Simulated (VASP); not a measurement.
A convergence study with VASP on AlB2 (AlB2 type): one setting is varied, all else stays as given below, so the limit is that of these other settings.

```xyz
3
Lattice="1.5050 -2.6067 0.0000 1.5050 2.6067 0.0000 0.0000 0.0000 3.2600" Properties=species:S:1:pos:R:3 pbc="T T T"
Al     0.0000     0.0000     0.0000
B      1.5050     0.8689     1.6300
B      1.5050    -0.8689     1.6300
```

Method: PBE GGA, VASP's PBE PAW potentials (set 64) (plane waves; VASP). The tightest run used: 700 eV cut-off, 21×21×18 Γ-centred mesh, first-order Methfessel-Paxton smearing of 0.10 eV, potentials Al B.

The settings run are 1×1×1 mesh; 2×2×2 mesh; 3×3×3 mesh; 4×4×3 mesh; 5×5×4 mesh; 6×6×5 mesh; 7×7×6 mesh; 8×8×7 mesh; 9×9×8 mesh; 10×10×8 mesh; 11×11×9 mesh; 12×12×10 mesh; 13×13×11 mesh; 14×14×12 mesh; 15×15×13 mesh; 16×16×14 mesh; 17×17×14 mesh; 18×18×15 mesh; 19×19×16 mesh; 20×20×17 mesh; 21×21×18 mesh. From which on does the energy per atom stay within 0.005 eV/atom of the tightest run?

From 10×10×8 mesh on: it is off by 0.0016 there and by no more than 0.005 in any finer run, while 9×9×8 mesh is off by 0.0088.
```json
[
 {"setting": "1×1×1 mesh", "E (eV/atom)": "-1.1994", "pressure (GPa)": "46.77", "irreducible k-points": "1", "difference judged (eV/atom)": "4.5625"},
 {"setting": "2×2×2 mesh", "E (eV/atom)": "-5.2556", "pressure (GPa)": "3.83", "irreducible k-points": "4", "difference judged (eV/atom)": "0.5063"},
 {"setting": "3×3×3 mesh", "E (eV/atom)": "-5.5026", "pressure (GPa)": "-0.37", "irreducible k-points": "6", "difference judged (eV/atom)": "0.2593"},
 {"setting": "4×4×3 mesh", "E (eV/atom)": "-5.6543", "pressure (GPa)": "-0.76", "irreducible k-points": "8", "difference judged (eV/atom)": "0.1076"},
 {"setting": "5×5×4 mesh", "E (eV/atom)": "-5.7502", "pressure (GPa)": "1.44", "irreducible k-points": "15", "difference judged (eV/atom)": "0.0117"},
 {"setting": "6×6×5 mesh", "E (eV/atom)": "-5.7607", "pressure (GPa)": "0.87", "irreducible k-points": "21", "difference judged (eV/atom)": "0.0011"},
 {"setting": "7×7×6 mesh", "E (eV/atom)": "-5.7671", "pressure (GPa)": "0.40", "irreducible k-points": "32", "difference judged (eV/atom)": "0.0052"},
 {"setting": "8×8×7 mesh", "E (eV/atom)": "-5.7601", "pressure (GPa)": "1.12", "irreducible k-points": "40", "difference judged (eV/atom)": "0.0018"},
 {"setting": "9×9×8 mesh", "E (eV/atom)": "-5.7531", "pressure (GPa)": "0.55", "irreducible k-points": "60", "difference judged (eV/atom)": "0.0088"},
 {"setting": "10×10×8 mesh", "E (eV/atom)": "-5.7602", "pressure (GPa)": "0.47", "irreducible k-points": "70", "difference judged (eV/atom)": "0.0016"},
 {"setting": "11×11×9 mesh", "E (eV/atom)": "-5.7609", "pressure (GPa)": "0.68", "irreducible k-points": "80", "difference judged (eV/atom)": "0.0009"},
 {"setting": "12×12×10 mesh", "E (eV/atom)": "-5.7623", "pressure (GPa)": "0.79", "irreducible k-points": "114", "difference judged (eV/atom)": "0.0005"},
 {"setting": "13×13×11 mesh", "E (eV/atom)": "-5.7620", "pressure (GPa)": "0.85", "irreducible k-points": "126", "difference judged (eV/atom)": "0.0001"},
 {"setting": "14×14×12 mesh", "E (eV/atom)": "-5.7619", "pressure (GPa)": "1.19", "irreducible k-points": "168", "difference judged (eV/atom)": "0.0000"},
 {"setting": "15×15×13 mesh", "E (eV/atom)": "-5.7622", "pressure (GPa)": "0.93", "irreducible k-points": "189", "difference judged (eV/atom)": "0.0003"},
 {"setting": "16×16×14 mesh", "E (eV/atom)": "-5.7624", "pressure (GPa)": "0.98", "irreducible k-points": "240", "difference judged (eV/atom)": "0.0005"},
 {"setting": "17×17×14 mesh", "E (eV/atom)": "-5.7627", "pressure (GPa)": "0.75", "irreducible k-points": "264", "difference judged (eV/atom)": "0.0008"},
 {"setting": "18×18×15 mesh", "E (eV/atom)": "-5.7628", "pressure (GPa)": "0.81", "irreducible k-points": "296", "difference judged (eV/atom)": "0.0009"},
 {"setting": "19×19×16 mesh", "E (eV/atom)": "-5.7619", "pressure (GPa)": "0.77", "irreducible k-points": "360", "difference judged (eV/atom)": "0.0000"},
 {"setting": "20×20×17 mesh", "E (eV/atom)": "-5.7618", "pressure (GPa)": "0.75", "irreducible k-points": "396", "difference judged (eV/atom)": "0.0001"},
 {"setting": "21×21×18 mesh", "E (eV/atom)": "-5.7619", "pressure (GPa)": "0.72", "irreducible k-points": "480", "difference judged (eV/atom)": "0.0000"}
]
```

Left out are rungs that failed or repeat a setting and relaxations that didn't move; long series are thinned to 24 rows.

The compound is AlB2 in the AlB2 type structure. The cell was not relaxed at this level. The electron count is odd and the run is not spin-polarised, which forces a metal.
